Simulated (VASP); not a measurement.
A VASP 6.6.1 single-point calculation on ZnSe

INCAR

```
ENCUT = 520
SIGMA = 0.02
NBANDS = 16
LASPH = .TRUE.
LCHARG = .FALSE.
IBRION = -1
NSW = 0
PREC = Accurate
GGA = PE
LWAVE = .FALSE.
LREAL = .FALSE.
EDIFF = 1E-7
ISMEAR = -1
NELM = 91
ISIF = 2
```

KPOINTS

```
KPOINTS created by Atomic Simulation Environment
0
Gamma
4 4 4
0 0 0
```

POSCAR

```
Zn Se
 1.0000000000000000
     0.0000000000000000    5.3525000000000000    5.4060199999999998
     5.3525000000000000    0.0000000000000000    5.4060199999999998
     5.3525000000000000    5.3525000000000000    0.0000000000000000
 Zn  Se
   1   1
Cartesian
  0.0000000000000000  0.0000000000000000  0.0000000000000000
  2.6762500000000000  2.6762500000000000  2.7030099999999999
```

The recommended PBE PAW datasets give the neutral cell 18 valence electrons.

Command

```
mpirun -np 1 vasp_std
```

OSZICAR

```
N       E                     dE             d eps       ncg     rms          rms(c)
DAV:   1     0.745515192647E+02    0.74552E+02   -0.60353E+03   416   0.796E+02
DAV:   2     0.702279352169E+01   -0.67529E+02   -0.65320E+02   528   0.172E+02
DAV:   3    -0.120747777243E+01   -0.82303E+01   -0.73724E+01   416   0.504E+01
DAV:   4    -0.138088725000E+01   -0.17341E+00   -0.17321E+00   536   0.757E+00
DAV:   5    -0.138220081789E+01   -0.13136E-02   -0.13135E-02   552   0.609E-01    0.529E+00
DAV:   6    -0.135205656320E+01    0.30144E-01   -0.46635E+01   432   0.109E+01    0.303E+00
DAV:   7    -0.723619871334E+00    0.62844E+00   -0.97695E-01   456   0.684E+00    0.162E+00
DAV:   8    -0.500966920419E+00    0.22265E+00   -0.20475E-01   424   0.209E+00    0.823E-01
DAV:   9    -0.462088349980E+00    0.38879E-01   -0.28216E-02   496   0.569E-01    0.501E-01
DAV:  10    -0.450513760636E+00    0.11575E-01   -0.78622E-03   456   0.284E-01    0.154E-01
DAV:  11    -0.451890246386E+00   -0.13765E-02   -0.53040E-03   440   0.324E-01    0.165E-01
DAV:  12    -0.450648270710E+00    0.12420E-02   -0.21835E-03   432   0.232E-01    0.229E-02
DAV:  13    -0.450779859699E+00   -0.13159E-03   -0.21702E-04   480   0.592E-02    0.448E-02
DAV:  14    -0.450852170793E+00   -0.72311E-04   -0.24646E-04   432   0.796E-02    0.406E-02
DAV:  15    -0.450760258738E+00    0.91912E-04   -0.32501E-05   488   0.249E-02    0.147E-02
DAV:  16    -0.450746342244E+00    0.13916E-04   -0.71599E-06   528   0.151E-02    0.187E-03
DAV:  17    -0.450746710372E+00   -0.36813E-06   -0.28712E-06   464   0.679E-03    0.365E-03
DAV:  18    -0.450746285611E+00    0.42476E-06   -0.66480E-07   488   0.449E-03    0.710E-04
DAV:  19    -0.450746341168E+00   -0.55556E-07   -0.93353E-08   440   0.110E-03
   1 F= -.45074634E+00 E0= -.43935042E+00  d E =-.227918E-01
```

Standard output (part)

```
POSCAR found type information on POSCAR ZnSe
 POSCAR found :  2 types and       2 ions
 LDA part: xc-table for (Slater+PW92), standard interpolation
 POSCAR, INCAR and KPOINTS ok, starting setup
 WAVECAR not read
 entering main loop
```

It converged. Results: gap between bands v and c on the k mesh 0.00 eV; least direct gap on the k mesh 0.00 eV; pressure -0.5 GPa. Band v is the last that the valence electrons fill when counted band by band, and c is the next.

Task: Find the fault in these files.

Result: Cell typed in bohr. On sound settings PBE gives a gap of 1.24 eV on its mesh and a pressure of 1.8 GPa for the intended cell.

Timing: the VASP run behind this (2 atoms in its input) took 91 s of wall time on one MPI rank of Intel Xeon Platinum 8488C. The host was shared with other jobs, which can slow a run.
